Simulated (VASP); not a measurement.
These are HSE06 screened hybrid, VASP's PBE PAW potentials (set 64) (plane waves; VASP) values and carry that method's errors.

VASP ran on this input.

**KPOINTS**
```
Automatic
0
Gamma
4 4 4
0 0 0
```

**INCAR**
```
SYSTEM=SrTiO3
PREC=Accurate; ENCUT=400; LREAL=.FALSE.
LASPH=.TRUE.; ISYM=3
EDIFF=1E-6; NELM=100; ALGO=Normal
LMAXMIX=4
ISMEAR=0; SIGMA=0.01
GGA=PE; LHFCALC=.TRUE.; AEXX=0.25
HFSCREEN=0.2; PRECFOCK=Fast
ISIF=2
LWAVE=.FALSE.; LCHARG=.FALSE.
```

File POSCAR:
```
SrTiO3
1
    3.9815640000     0.0000000000     0.0000000000
    0.0000000000     3.9815640000     0.0000000000
    0.0000000000     0.0000000000     3.9815640000
Sr Ti O
1 1 3
Direct
  0.0000000000   0.0000000000   0.0000000000
  0.5000000000   0.5000000000   0.5000000000
  0.5000000000   0.0000000000   0.5000000000
  0.0000000000   0.5000000000   0.5000000000
  0.5000000000   0.5000000000   0.0000000000
```

POTCAR, in this order: Sr_sv Ti_sv O (PBE.64 set). Program: vasp_std.

The run wrote:

### OSZICAR
```
       N       E                     dE             d eps       ncg     rms          rms(c)
DAV:   1    -0.612675002723E+03   -0.61268E+03   -0.18894E+04   480   0.152E+03
DAV:   2    -0.101818543293E+04   -0.40551E+03   -0.39672E+03   600   0.446E+02
DAV:   3    -0.105481975094E+04   -0.36634E+02   -0.36607E+02   688   0.135E+02
DAV:   4    -0.105646490754E+04   -0.16452E+01   -0.16445E+01   688   0.246E+01
DAV:   5    -0.619021322737E+02    0.99456E+03   -0.77510E+00   632   0.308E+01    0.256E+01
DAV:   6    -0.467445588228E+02    0.15158E+02   -0.52690E+01   648   0.765E+01    0.127E+01
DAV:   7    -0.491096959023E+02   -0.23651E+01   -0.11305E+01   632   0.202E+01    0.112E+01
DAV:   8    -0.485650180609E+02    0.54468E+00   -0.23787E+00   712   0.145E+01    0.491E+00
DAV:   9    -0.486575173400E+02   -0.92499E-01   -0.45399E-01   568   0.412E+00    0.245E+00
DAV:  10    -0.486377203317E+02    0.19797E-01   -0.69533E-02   648   0.291E+00    0.135E+00
DAV:  11    -0.486420194091E+02   -0.42991E-02   -0.17206E-02   592   0.921E-01    0.945E-01
DAV:  12    -0.486415321512E+02    0.48726E-03   -0.42264E-03   624   0.829E-01    0.562E-01
DAV:  13    -0.486418982681E+02   -0.36612E-03   -0.81340E-04   584   0.260E-01    0.330E-01
DAV:  14    -0.486419975479E+02   -0.99280E-04   -0.22759E-04   640   0.146E-01    0.199E-01
DAV:  15    -0.486420655539E+02   -0.68006E-04   -0.78521E-05   608   0.715E-02    0.126E-01
DAV:  16    -0.486420894146E+02   -0.23861E-04   -0.21957E-05   608   0.472E-02    0.769E-02
DAV:  17    -0.486421012200E+02   -0.11805E-04   -0.68883E-06   600   0.236E-02    0.460E-02
DAV:  18    -0.486421070596E+02   -0.58395E-05   -0.29268E-06   520   0.140E-02    0.281E-02
DAV:  19    -0.486421093079E+02   -0.22483E-05   -0.10655E-06   376   0.882E-03    0.173E-02
DAV:  20    -0.486421101491E+02   -0.84125E-06   -0.59858E-07   304   0.653E-03
   1 F= -.48642110E+02 E0= -.48642110E+02  d E =-.420205E-13
```

### OUTCAR
```
------------------------ aborting loop because EDIFF is reached ----------------------------------------
  FORCE on cell =-STRESS in cart. coord.  units (eV):
  Direction    XX          YY          ZZ          XY          YZ          ZX
  --------------------------------------------------------------------------------------
  Total       -5.9677770     -5.9677770     -5.9677770     -0.0000000      0.0000000      0.0000000
  in kB     -151.4823599   -151.4823599   -151.4823599     -0.0000000      0.0000000      0.0000000
  external PRESSURE =    -151.4823599 kB  Pullay stress =       0.0000000 kB
  volume of cell :       63.12
      direct lattice vectors                 reciprocal lattice vectors
     3.981564000  0.000000000  0.000000000     0.251157585  0.000000000  0.000000000
     0.000000000  3.981564000  0.000000000     0.000000000  0.251157585  0.000000000
     0.000000000  0.000000000  3.981564000     0.000000000  0.000000000  0.251157585
 POSITION                                       TOTAL-FORCE (eV/Angst)
 -----------------------------------------------------------------------------------
      0.00000      0.00000      0.00000         0.000000      0.000000      0.000000
      1.99078      1.99078      1.99078         0.000000      0.000000      0.000000
      1.99078      0.00000      1.99078         0.000000      0.000000      0.000000
      0.00000      1.99078      1.99078         0.000000      0.000000      0.000000
      1.99078      1.99078      0.00000         0.000000      0.000000      0.000000
 -----------------------------------------------------------------------------------
    total drift:                               -0.000006      0.000037     -0.000032
  FREE ENERGIE OF THE ION-ELECTRON SYSTEM (eV)
  ---------------------------------------------------
  free  energy   TOTEN  =       -48.6421101491 eV

  energy  without entropy=      -48.6421101491  energy(sigma->0) =      -48.64211015

  exchange ACFDT corr.  =         0.00000000  see jH, gK, PRB 81, 115126
```
(Selected blocks of OUTCAR.)

At this cut-off the stress carries a Pulay error, which pulls relaxed volumes low.

The structure is cubic SrTiO3 from a computed database's entry, with the cell rescaled; how it stands against other phases isn't given here. The cell was not relaxed at this level and is stretched, which is the main reason for the large negative pressure. The run is one of a series of settings (AEXX = 0.25, HFSCREEN = 0.2, ISYM = 3, LHFCALC = .TRUE., PRECFOCK = Fast, KPOINTS 4×4×4 Γ-centred mesh against the base run), some of them coarse on purpose.
